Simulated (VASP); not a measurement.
Data:

```xyz
6
Lattice="4.4247 0.0000 0.0000 0.0000 4.4247 0.0000 0.0000 0.0000 7.2783" Properties=species:S:1:pos:R:3 pbc="T T T"
Ba     0.0000     2.2124     5.8698
Ba     2.2124     0.0000     1.4085
Br     2.2124     0.0000     4.7250
Br     0.0000     2.2124     2.5533
F      2.2124     2.2124     0.0000
F      0.0000     0.0000     7.2783
```

Calculation: LDA (Ceperley-Alder, Perdew-Zunger), VASP's LDA PAW potentials (set 64) (plane waves; VASP). Settings: 520 eV cut-off, 6×6×4 Γ-centred mesh, tetrahedra with Blöchl corrections, potentials Ba_sv Br F.

Unless said otherwise, spin-orbit coupling is left out, though it shifts the bands of the heavy elements here.

Problem. Tabulate the total density of states (states/eV per cell) against energy (eV; zero at the valence-band maximum or, without a gap, the Fermi level).

Solution. 
```tsv
E (eV)	DOS (states/eV)
-9.91	21.3
-9.44	0.00
-8.96	0.00
-8.49	0.00
-8.02	0.00
-7.67	0.00
-7.20	0.00
-6.73	0.00
-6.26	0.00
-5.79	0.00
-5.31	0.00
-4.84	0.00
-4.37	0.00
-3.90	0.00
-3.43	0.01
-3.08	15.0
-2.61	10.0
-2.13	0.00
-1.66	2.21
-1.19	2.25
-0.72	10.4
-0.25	9.62
0.22	0.00
0.69	0.00
1.16	0.00
1.52	0.00
1.99	0.00
2.46	0.00
2.93	0.00
3.40	0.00
3.87	0.00
4.34	0.00
4.81	0.08
5.28	0.41
5.75	1.18
6.11	8.53
6.58	6.69
7.05	2.75
7.52	0.03
7.99	0.00
```
Within 2 eV below the valence-band maximum the largest weight inside VASP's projection spheres is Br p.

The structure comes from a computed database's BaBrF entry (P4/nmm); how it stands against other phases isn't given here. It was relaxed first, which changed the volume by -8 %.
